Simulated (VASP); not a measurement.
An input for the unnamed code (written as the equivalent of a VASP run, and not itself run):

Unnamed-code input:
```yaml
crystal:
  lattice:
    - [1.2336705, -2.1367795, 0.0000000]
    - [1.2336705, 2.1367795, 0.0000000]
    - [0.0000000, 0.0000000, 7.9271404]
  atoms:
    - { symbol: C, position: [1.0810589, 0.0810589, 0.2500000] }
    - { symbol: C, position: [0.0000000, 1.0000000, 0.7500000] }
    - { symbol: C, position: [0.3333330, 0.6666670, 0.2500000] }
    - { symbol: C, position: [0.6666670, 0.3333330, 0.7500000] }
kpoints:
  mp_grid: { grid: [10, 10, 4] }
hamiltonian:
  xc: pbe
  pseudopotentials: { kind: paw }
scf:
  occupations: { method: gaussian, width: 0.05 }
  max_iter: 100
output: { forces: true, stress: true, eigenvalues: true }
```

### Question
Write the VASP files for the same calculation (PBE).

### Answer
This is not unique; one that fits is 
### KPOINTS
```
Automatic mesh
0
Gamma
10 10 4
0 0 0
```

File POSCAR:
```
C
7.927140
  0.1556261761  -0.2695523813   0.0000000000
  0.1556261761   0.2695523813   0.0000000000
  0.0000000000   0.0000000000   1.0000000449
C
4
Direct
  1.0810589222   0.0810589222   0.2500000000
  0.0000000000   1.0000000000   0.7500000000
  0.3333330000   0.6666670000   0.2500000000
  0.6666670000   0.3333330000   0.7500000000
```

### INCAR
```
# general
SYSTEM=C
PREC  =Accurate
ENCUT =600
LREAL =.FALSE.
LASPH =.TRUE.

# electronic loop
EDIFF =1E-7
NELM  =100
ALGO  =Normal

# smearing
ISMEAR=0
SIGMA =0.05

# functional
GGA   =PE

# ions
ISIF  =2

# output
LWAVE =.FALSE.
LCHARG=.FALSE.
```

POTCAR, in this order: C (PBE.64 set). Program: vasp_std.

The two are equivalent in intent, not identical: each code has its own PAW files, so the cut-off isn't converted (ENCUT is set for VASP's; basis.ecutwfc is left out, and the unnamed code then takes the one that its files recommend); the unnamed code stops its SCF on the density residual and VASP on the energy change (EDIFF).

The compound is C in the graphite structure. This cell was strained or had an atom moved on purpose.
